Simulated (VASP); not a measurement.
Level of theory: PBE GGA with D3 dispersion (Becke-Johnson damping), VASP's PBE PAW potentials (set 64) (plane waves; VASP).

VASP input:

### INCAR
```
# general
SYSTEM =MoTe2, 2 layers
PREC   =Normal
ENCUT  =400   # plane-wave cut-off (eV)
LREAL  =.FALSE.
LASPH  =.TRUE.   # aspherical one-centre terms
SYMPREC=1E-4

# electronic loop
EDIFF  =1E-5   # SCF stop (eV)
NELM   =100   # most electronic steps
NELMIN =4
ALGO   =Normal
LMAXMIX=4   # l cut-off of mixed one-centre charges

# smearing
ISMEAR =0   # Gaussian
SIGMA  =0.05   # width (eV)

# functional
GGA    =PE   # PBE
IVDW   =12

# ions
IBRION =2
NSW    =60   # most ionic steps
ISIF   =4   # ions and shape, fixed volume
EDIFFG =-0.03   # ionic stop

# output
LWAVE  =.TRUE.
LCHARG =.FALSE.
```

KPOINTS:
```
Automatic mesh
0
Gamma
12 12 1
0 0 0
```

File POSCAR:
```
MoTe2, 2 layers
1
    3.5200000000     0.0000000000     0.0000000000
   -1.7600000000     3.0484090000     0.0000000000
    0.0000000000     0.0000000000    26.5816800000
Te Mo
4 2
Direct
  0.3333330000   0.6666670000   0.4364540000
  0.3333330000   0.6666670000   0.3009590000
  0.6666670000   0.3333330000   0.6990410000
  0.6666670000   0.3333330000   0.5635460000
  0.6666670000   0.3333330000   0.3687070000
  0.3333330000   0.6666670000   0.6312930000
```

POTCAR, in this order: Te Mo (PBE.64 set). Program: vasp_std.

Task: What will the output report for the number of irreducible k-points (NKPTS), largest plane-wave count, number of space-group operations, FFT grid (NGX, NGY, NGZ)?

Result: 
number of irreducible k-points (NKPTS): 19
largest plane-wave count: 5204
number of space-group operations: 12
FFT grid (NGX, NGY, NGZ): 18 × 18 × 140

The cell is a sheet with vacuum, built from MoTe2 (2H layered).
